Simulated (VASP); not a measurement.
A VASP calculation is set up with these files.

File KPOINTS:
```
Automatic mesh
0
Gamma
7 7 7
0 0 0
```

File POSCAR:
```
SrSe
3.120
  0.0000000000   1.0000000000   1.0000000000
  1.0000000000   0.0000000000   1.0000000000
  1.0000000000   1.0000000000   0.0000000000
Sr Se
1 1
Direct
  0.0000000000   0.0000000000   0.0000000000
  0.5000000000   0.5000000000   0.5000000000
```

### INCAR
```
SYSTEM = SrSe
PREC = Accurate; ENCUT = 400; LREAL = .False.
LASPH = .True.; ADDGRID = .True.
EDIFF = 1E-6; NELM = 100; ALGO = Normal
LMAXMIX = 4
ISMEAR = 0; SIGMA = 0.05
GGA = PE
ISIF = 2
LWAVE = .False.; LCHARG = .False.
```

POTCAR, in this order: Sr_sv Se (PBE.64 set). Program: vasp_std.

**Question.** Write an equivalent input for the unnamed code.

**Answer.** One equivalent input (not run):
Unnamed-code input:
```yaml
crystal:
  lattice:
    - [0.0000000, 3.1200000, 3.1200000]
    - [3.1200000, 0.0000000, 3.1200000]
    - [3.1200000, 3.1200000, 0.0000000]
  atoms:
    - { symbol: Sr, position: [0.0000000, 0.0000000, 0.0000000] }
    - { symbol: Se, position: [0.5000000, 0.5000000, 0.5000000] }
kpoints:
  mp_grid: { grid: [7, 7, 7] }
hamiltonian:
  xc: pbe
  pseudopotentials: { kind: paw }
scf:
  occupations: { method: gaussian, width: 0.05 }
  max_iter: 100
output: { forces: true, stress: true, eigenvalues: true }
```
The two are equivalent in intent, not identical: each code has its own PAW files, so the cut-off isn't converted (ENCUT is set for VASP's; basis.ecutwfc is left out, and the unnamed code then takes the one that its files recommend); the unnamed code stops its SCF on the density residual and VASP on the energy change (EDIFF).

The compound is SrSe in the rock salt structure. The cell was not relaxed at this level. The run is one of a series of settings (ADDGRID = .TRUE. against the base run), some of them coarse on purpose.
